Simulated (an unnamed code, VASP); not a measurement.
# IrSeS in VASP and in the unnamed code

Contents of INCAR:

```
PREC = Accurate ; ENCUT = 520
EDIFF = 1E-6 ; ISMEAR = 0
SIGMA = 0.1 ; LREAL = F
LASPH = T ; NELM = 100
ALGO = Fast ; ISIF = 2
LWAVE = F ; LCHARG = F
LDIPOL = T ; IDIPOL = 3
DIPOL = 0.5 0.5 0.401 ; GGA = PE
IVDW = 12 ; NBANDS = 30
```

KPOINTS

```
regular mesh
0
Gamma
  12 12 1
```

Contents of POSCAR:

```
IrSeS
1.0
    3.3302911578      0.0000000000      0.0000000000
   -1.6651455789      2.8841167446      0.0000000000
    0.0000000000      0.0000000000     23.6794260930
Ir S Se
2 2 2
Direct
    0.0000000000      0.0000000000      0.2680434699
    0.1666666667      0.6666666667      0.5513997059
    0.3333333333      0.6666666667      0.3205192988
    0.5000000000      1.3333333333      0.6038755347
    0.3333333333      0.6666666667      0.1900383895
    0.5000000000      1.3333333333      0.4733946255
```

Input for the unnamed code:

```yaml
crystal:
  lattice:
    - [3.3302911578, 0.0, 0.0]
    - [-1.6651455789, 2.8841167446, 0.0]
    - [0.0, 0.0, 23.679426093]
  atoms:
    - { symbol: Ir, position: [0.0, 0.0, 0.2680434699] }
    - { symbol: S, position: [0.3333333333, 0.6666666667, 0.3205192988] }
    - { symbol: Se, position: [0.3333333333, 0.6666666667, 0.1900383895] }
    - { symbol: Ir, position: [0.1666666667, 0.6666666667, 0.5513997059] }
    - { symbol: S, position: [0.5, 1.3333333333, 0.6038755347] }
    - { symbol: Se, position: [0.5, 1.3333333333, 0.4733946255] }
basis:
  ecutwfc: 420
kpoints:
  mp_grid: { grid: [12, 12, 1] }
hamiltonian:
  xc: pbe
  dispersion: d3bj
scf:
  occupations: { method: gaussian, width: 0.1 }
output:
  forces: true
  eigenvalues: true
efield:
  axis: 3
  dipole_correction: true
  ramp_width: 0.04
```

Alike in both runs: task single point; functional PBE; dispersion D3(BJ); k mesh 12 × 12 × 1; occupations gaussian, width 0.1 eV; no spin polarisation.

|  | VASP | unnamed code |
| --- | --- | --- |
| version | VASP 6.6.1 | unnamed code |
| potentials or method | VASP PAW PBE potentials, release 64 (Ir, S, Se) | scalar-relativistic, plane waves, PAW |
| plane-wave cutoff (eV) | 520 | 420 |
| valence electrons in the cell | 42 | 78 |

|  | VASP | unnamed code | unnamed code less VASP |
| --- | --- | --- | --- |
| gap on the k mesh at the Fermi level (eV) | none | none | - |
| rms of the force components (eV/Å) | 0.065 | 0.048 | -0.0169 |
| work function, face that differs most (eV) | 4.58 | 4.75 | +0.170 |

A gap of «none» marks a metal or a gap that the smearing closes. The two sets of potentials don't hold the same shells in valence.

The runs have no spin-orbit coupling, so splittings on Ir are missing.

How long it took:

|  | VASP | unnamed code |
| --- | --- | --- |
| wall time | not given | 125 s |
| run on | 1 core | 1 thread |
| processor | Intel Xeon 6975P-C (Granite Rapids) | Intel Xeon at 2.5 GHz (Skylake/Cascade Lake) |
| launch command | `mpirun -np 1 vasp_std > vasp.out` | `dft run input.yaml --threads 1 --pin off --max-ram 3072MiB --backend cpu --events-out ev --progress --plain --runs-dir out` |

Each time is that of a single run on a host shared with other jobs, which can slow it. A run may also have computed things that aren't shown. The unnamed code was a development build. These times show the scale of the cost.
